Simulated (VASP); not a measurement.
The system is BiTeBr, a slab with vacuum.

```
Bi Te Br
1.0
     4.20054    0.00000    0.00000
    -2.10027    3.63777    0.00000
     0.00000    0.00000   31.02867
Bi Te Br
1 1 1
Direct
  0.33333 0.66667 0.29179
  0.66667 0.33333 0.35102
  0.66667 0.33333 0.22735
```

The cell was built by a generator and needn't be a form met in nature.

Base run:

| Property | Result |
| --- | --- |
| Program | VASP 6.6.1 |
| Functional | PBE |
| Potentials or basis | VASP PAW PBE potentials, release 64 (Bi_d, Te, Br) |
| Cutoff | 520 eV |
| k mesh | 6 × 6 × 1 |
| Occupations | gaussian, width 0.01 eV |
| Spin | no spin polarisation |

Its results: band gap on the k mesh 1.85 eV, indirect (least direct gap 2.28 eV); largest force 0.176 eV/Å.

Problem. The run is repeated on the same cell with these changes: functional from PBE to r2SCAN; further incar settings from ALGO = Fast; EDIFF = 1e-06; NBANDS = 21 to ALGO = Normal; EDIFF = 1e-06; NBANDS = 21. What comes out?

Solution. Band gap on the k mesh 2.09 eV, indirect (least direct gap 2.50 eV); largest force 0.014 eV/Å.

Caveats: spin-orbit coupling is left out, which as a rule narrows the gap of such compounds by several tenths of an eV; the PAW data sets were made with another functional, which shifts forces and pressure a little (some runs).

A k mesh can miss the band edges.

Wall-clock times with 3 atoms in the input: PBE single point, 2.3 min; r2SCAN single point, 6.5 min. They ran on one MPI rank of Intel Xeon Platinum 8488C (Sapphire Rapids). Launch command: `mpirun -np 1 vasp_std > vasp.out`. Each time covers all that its run computed. The hosts were shared, so the times are rough.
